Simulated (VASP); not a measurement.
Method: PBE GGA, VASP's PBE PAW potentials (set 64) (plane waves; VASP).

A VASP calculation is set up with these files.

### INCAR
```
! general
SYSTEM  = FeS2
PREC    = Accurate
ENCUT   = 300
LREAL   = .FALSE.   ! projection in real space or not
LASPH   = .TRUE.   ! aspherical one-centre terms

! electronic loop
EDIFF   = 1E-6   ! SCF stop (eV)
NELM    = 100   ! most electronic steps
ALGO    = Normal   ! blocked Davidson
LMAXMIX = 4

! smearing
ISMEAR  = 0   ! Gaussian
SIGMA   = 0.02

! functional
GGA     = PE

! ions
ISIF    = 2

! output
LWAVE   = .FALSE.
LCHARG  = .FALSE.
```

**POSCAR**
```
FeS2
1
    5.3968200000     0.0000000000     0.0000000000
    0.0000000000     5.3968200000     0.0000000000
    0.0000000000     0.0000000000     5.3968200000
Fe S
4 8
Direct
 -0.0039510000   0.4989800000   0.4987290000
  0.4935380000   0.5026870000   0.0016800000
  0.5067930000   0.0036650000   0.5020830000
 -0.0055700000   0.0004610000   0.0009540000
  0.3880430000   0.1166500000   0.8919400000
  0.6172160000   0.8821000000   0.1120690000
  0.1193710000   0.8873600000   0.3822900000
  0.8900240000   0.1175400000   0.6186520000
  0.8825960000   0.3794110000   0.1150450000
  0.1096360000   0.6103370000   0.8814720000
  0.6164600000   0.6149700000   0.6114050000
  0.3858450000   0.3858380000   0.3836820000
```

**KPOINTS**
```
Automatic mesh
0
Gamma
3 3 3
0.5 0.5 0.5
```

POTCAR, in this order: Fe S (PBE.64 set). Program: vasp_std.

**Question.** Estimate the energy per atom (σ→0).

**Answer.** 
```
Quantity                       Result
---------------------  --------------
energy per atom (σ→0)  -6.000 eV/atom
```

OSZICAR:
```
...
DAV:  12    -0.719970278891E+02    0.33277E-01   -0.17928E-01  2128   0.548E+00    0.973E-01
DAV:  13    -0.719972777770E+02   -0.24989E-03   -0.15520E-02  1984   0.114E+00    0.538E-01
DAV:  14    -0.719975667070E+02   -0.28893E-03   -0.11901E-02  2072   0.155E+00    0.567E-01
DAV:  15    -0.719950197561E+02    0.25470E-02   -0.76851E-03  2304   0.116E+00    0.952E-02
DAV:  16    -0.719950521586E+02   -0.32402E-04   -0.82013E-04  1936   0.178E-01    0.480E-02
DAV:  17    -0.719950507002E+02    0.14583E-05   -0.44793E-05  1976   0.680E-02    0.212E-02
DAV:  18    -0.719950503855E+02    0.31473E-06   -0.96070E-06  1872   0.276E-02
   1 F= -.71995050E+02 E0= -.71995050E+02  d E =-.115850E-15
```

The structure comes from a computed database's FeS2 entry; how it stands against other phases isn't given here. The cell was not relaxed at this level, atoms are displaced from their ideal sites. The run is not spin-polarised, so no magnetic state was tried.
